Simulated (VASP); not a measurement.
Computed with PBE GGA, VASP's PBE PAW potentials (set 64) (plane waves; VASP).

Input for VASP

File KPOINTS:
```
kpoints
0
G
13 13 7
```

**INCAR**
```
! general
SYSTEM   =  Co
PREC     =  Accurate
ENCUT    =  300
LREAL    =  F   ! projection in real space or not
LASPH    =  T   ! aspherical one-centre terms

! electronic loop
EDIFF    =  1E-6   ! SCF stop (eV)
NELM     =  100   ! most electronic steps
ALGO     =  Normal   ! blocked Davidson
LMAXMIX  =  4

! smearing
ISMEAR   =  -1
SIGMA    =  0.136

! functional
GGA      =  PE

! spin
ISPIN    =  2   ! spin-polarised
MAGMOM   =  2.0 2.0

! ions
ISIF     =  2   ! forces and stress, cell fixed

! output
LWAVE    =  F
LCHARG   =  F
LORBIT   =  11
```

POSCAR:
```
Co
2.510
  0.5000000000  -0.8660254980   0.0000000000
  0.5000000000   0.8660254980   0.0000000000
  0.0000000000   0.0000000000   1.6215139442
Co
2
Cartesian
  0.5186090000   0.2975230598   0.4178219841
  0.4813910000  -0.2975230598   1.2036919602
```

POTCAR, in this order: Co (PBE.64 set). Program: vasp_std.

The run wrote:

File OSZICAR:
```
       N       E                     dE             d eps       ncg     rms          rms(c)
DAV:   1     0.567647831827E+02    0.56765E+02   -0.58614E+03 36477   0.103E+03
DAV:   2    -0.148084666857E+02   -0.71573E+02   -0.66181E+02 35660   0.213E+02
DAV:   3    -0.161573261664E+02   -0.13489E+01   -0.13263E+01 43983   0.392E+01
DAV:   4    -0.161779215941E+02   -0.20595E-01   -0.20593E-01 49125   0.376E+00
DAV:   5    -0.161781270701E+02   -0.20548E-03   -0.20547E-03 44876   0.322E-01    0.144E+01
DAV:   6    -0.145718838690E+02    0.16062E+01   -0.13542E+01 38677   0.703E+01    0.696E+00
DAV:   7    -0.141515129979E+02    0.42037E+00   -0.18629E+00 39853   0.252E+01    0.359E+00
DAV:   8    -0.141312835362E+02    0.20229E-01   -0.20636E-02 49329   0.166E+00    0.176E+00
DAV:   9    -0.141173975708E+02    0.13886E-01   -0.55541E-03 51258   0.122E+00    0.468E-01
DAV:  10    -0.141172446176E+02    0.15295E-03   -0.78072E-04 47441   0.361E-01    0.151E-01
DAV:  11    -0.141172163877E+02    0.28230E-04   -0.16748E-04 49802   0.198E-01    0.259E-02
DAV:  12    -0.141172156878E+02    0.69988E-06   -0.10288E-05 38138   0.392E-02    0.137E-02
DAV:  13    -0.141172156277E+02    0.60124E-07   -0.11549E-06 27470   0.152E-02
   1 F= -.14117216E+02 E0= -.14056826E+02  d E =-.120779E+00  mag=     3.2222
```

OUTCAR:
```
------------------------ aborting loop because EDIFF is reached ----------------------------------------
  FORCE on cell =-STRESS in cart. coord.  units (eV):
  Direction    XX          YY          ZZ          XY          YZ          ZX
  --------------------------------------------------------------------------------------
  Total       -0.5656339     -0.7475218     -0.5258662      0.1998966      0.0494576      0.0993262
  in kB      -40.8106457    -53.9339131    -37.9413933     14.4225983      3.5683813      7.1664150
  external PRESSURE =     -44.2286507 kB  Pullay stress =       0.0000000 kB
  volume of cell :       22.21
      direct lattice vectors                 reciprocal lattice vectors
     1.255000000 -2.173724000  0.000000000     0.398406375 -0.230020003  0.000000000
     1.255000000  2.173724000  0.000000000     0.398406375  0.230020003  0.000000000
     0.000000000  0.000000000  4.070000000     0.000000000  0.000000000  0.245700246
 POSITION                                       TOTAL-FORCE (eV/Angst)
 -----------------------------------------------------------------------------------
      1.30171      0.74678      1.04873        -0.211016     -0.103398     -0.395965
      1.20829     -0.74678      3.02127         0.211016      0.103398      0.395965
 -----------------------------------------------------------------------------------
    total drift:                               -0.000000     -0.000000     -0.000000
  FREE ENERGIE OF THE ION-ELECTRON SYSTEM (eV)
  ---------------------------------------------------
  free  energy   TOTEN  =       -14.1172156277 eV

  energy  without entropy=      -13.9964362211  energy(sigma->0) =      -14.05682592

 total charge

# of ion       s       p       d       tot
------------------------------------------
    1        0.481   0.503   7.239   8.223
    2        0.481   0.503   7.239   8.223
--------------------------------------------------
tot          0.962   1.006  14.478  16.446

 magnetization (x)

# of ion       s       p       d       tot
------------------------------------------
    1       -0.014  -0.053   1.702   1.635
    2       -0.014  -0.053   1.702   1.635
--------------------------------------------------
tot         -0.028  -0.105   3.405   3.271
```
(Selected blocks of OUTCAR.)

**OUTCAR**
```
 val. band max:        9.9648878946   @ k =  -0.3077   0.2308   0.0000

 cond. band min:       9.9672498636   @ k =  -0.3846   0.1538  -0.4286


 Fermi energy:         9.9665020291

 spin component 1

 k-point     1 :       0.0000    0.0000    0.0000
  band No.  band energies     occupation
      1       1.1594      1.00000
      2       4.9182      1.00000
      3       7.3172      1.00000
      4       7.3609      1.00000
      5       7.4175      1.00000
      6       7.6321      1.00000
      7       7.7445      1.00000
      8       7.9274      1.00000
      9       8.1638      1.00000
     10       8.9197      0.99955
     11       9.2349      0.99541
     12       9.8646      0.67903
     13      16.0393      0.00000
     14      31.7011      0.00000
     15      34.0851      0.00000

 k-point     2 :       0.0769    0.0000    0.0000
  band No.  band energies     occupation
      1       1.3634      1.00000
      2       5.0383      1.00000
      3       7.1735      1.00000
      4       7.4620      1.00000
      5       7.5332      1.00000
      6       7.5995      1.00000
      7       7.7840      1.00000
      8       7.8822      1.00000
      9       8.0381      1.00000
     10       8.3678      0.99999
     11       9.1942      0.99659
     12      10.7616      0.00288
     13      16.0783      0.00000
     14      30.1718      0.00000
     15      32.0172      0.00000

 k-point     3 :       0.0000    0.0769    0.0000
  band No.  band energies     occupation
      1       1.3639      1.00000
      2       5.0442      1.00000
      3       7.1414      1.00000
      4       7.4732      1.00000
      5       7.5091      1.00000
      6       7.7126      1.00000
      7       7.7252      1.00000
      8       7.8442      1.00000
      9       8.0916      1.00000
     10       8.4863      0.99998
     11       8.9633      0.99937
     12      10.8450      0.00156
     13      16.0801      0.00000
...
```

At this cut-off the stress carries a Pulay error, which pulls relaxed volumes low.

The structure is a typed Co crystal (P6_3/mmc). The cell was not relaxed at this level, atoms are displaced from their ideal sites.
